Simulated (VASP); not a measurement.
OSZICAR of a VASP run on Cu3Au (L1_2):

### OSZICAR
```
       N       E                     dE             d eps       ncg     rms          rms(c)
DAV:   1     0.371687767060E+03    0.37169E+03   -0.20629E+04  1852   0.273E+03
DAV:   2     0.311247260004E+02   -0.34056E+03   -0.33147E+03  1830   0.452E+02
DAV:   3    -0.415408414288E+01   -0.35279E+02   -0.33811E+02  2312   0.183E+02
DAV:   4    -0.521941224387E+01   -0.10653E+01   -0.10594E+01  2512   0.358E+01
DAV:   5    -0.523173279206E+01   -0.12321E-01   -0.12317E-01  2612   0.325E+00    0.145E+01
DAV:   6    -0.376637418642E+01    0.14654E+01   -0.21004E+01  2076   0.102E+02    0.649E+00
DAV:   7    -0.299595465858E+01    0.77042E+00   -0.53177E+00  2254   0.745E+01    0.488E+00
DAV:   8    -0.296434824328E+01    0.31606E-01   -0.31264E-01  2704   0.880E+00    0.307E+00
DAV:   9    -0.295756090855E+01    0.67873E-02   -0.18780E-01  2798   0.107E+01    0.154E+00
DAV:  10    -0.294126934983E+01    0.16292E-01   -0.84116E-02  2980   0.777E+00    0.172E-01
DAV:  11    -0.294178795193E+01   -0.51860E-03   -0.76242E-03  2656   0.109E+00    0.156E-01
DAV:  12    -0.294167109122E+01    0.11686E-03   -0.33189E-04  2726   0.225E-01    0.340E-02
DAV:  13    -0.294166107544E+01    0.10016E-04   -0.89930E-05  2502   0.904E-02    0.894E-03
DAV:  14    -0.294166073799E+01    0.33744E-06   -0.38401E-06  2218   0.225E-02    0.204E-03
DAV:  15    -0.294166054688E+01    0.19111E-06   -0.67129E-08  1064   0.517E-03    0.126E-03
DAV:  16    -0.294166045894E+01    0.87949E-07   -0.75833E-08  1022   0.665E-03
   1 F= -.29416605E+01 E0= -.29413947E+01  d E =-.797148E-03
```

Q: Which electronic solver shows in the log?

A: It is blocked Davidson (ALGO = Normal, or the opening steps of other solvers). The INCAR had ALGO = Normal.

Q: Can the final energy be trusted as converged?

A: The run converged. It stopped with EDIFF = 1E-7, NELM = 100 (optB88-vdW, plane waves, VASP's PBE PAW potentials (set 64)).

The compound is Cu3Au in the L1_2 structure. This cell is one point of a volume scan, at 0.97 of the reference volume.
